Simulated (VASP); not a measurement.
Data:

```yaml
crystal:
  lattice:
    - [-2.51317, 2.51317, 2.51317]
    - [2.51317, -2.51317, 2.51317]
    - [2.51317, 2.51317, -2.51317]
  atoms:
    - { symbol: Ba, position: [0.00000, 0.00000, 0.00000] }
```

Calculation: PBE GGA, VASP's PBE PAW potentials (set 64) (plane waves; VASP). Run with 480 eV cut-off, 12×12×12 Γ-centred mesh, first-order Methfessel-Paxton smearing of 0.10 eV, potentials Ba_sv.

Each row applies one change to this cell, which was relaxed at other settings and keeps the small stress of the first row; at a fixed cut-off the stress holds a Pulay part, so it need not integrate to ΔE exactly. Stress is in GPa, positive when the cell is compressed.

```tsv
change	ΔE (meV/atom)	σxx	σyy	σzz	largest shear component, with its sign (GPa)	largest force (eV/Å)
none	0.0	0.02	0.02	0.02	0.00	0.000
isotropic strain of +0.5 %	0.1	-0.11	-0.11	-0.11	0.00	0.000
isotropic strain of -0.5 %	0.6	0.16	0.16	0.16	0.00	0.000
isotropic strain of +1.0 %	1.1	-0.23	-0.23	-0.23	0.00	0.000
isotropic strain of -1.0 %	2.0	0.29	0.29	0.29	0.00	0.000
isotropic strain of +1.5 %	2.7	-0.35	-0.35	-0.35	0.00	0.000
isotropic strain of -1.5 %	4.2	0.44	0.44	0.44	0.00	0.000
isotropic strain of +2.0 %	5.2	-0.46	-0.46	-0.46	0.00	0.000
isotropic strain of -2.0 %	7.2	0.59	0.59	0.59	0.00	0.000
isotropic strain of +2.5 %	8.3	-0.57	-0.57	-0.57	0.00	0.000
isotropic strain of -2.5 %	11.0	0.74	0.74	0.74	0.00	0.000
isotropic strain of +3.0 %	12.2	-0.67	-0.67	-0.67	0.00	0.000
isotropic strain of -3.0 %	15.6	0.91	0.91	0.91	0.00	0.000
```

Failed runs are left out, and for metals the shear rows, which the mesh's noise covers.

The compound is Ba in the bcc structure.
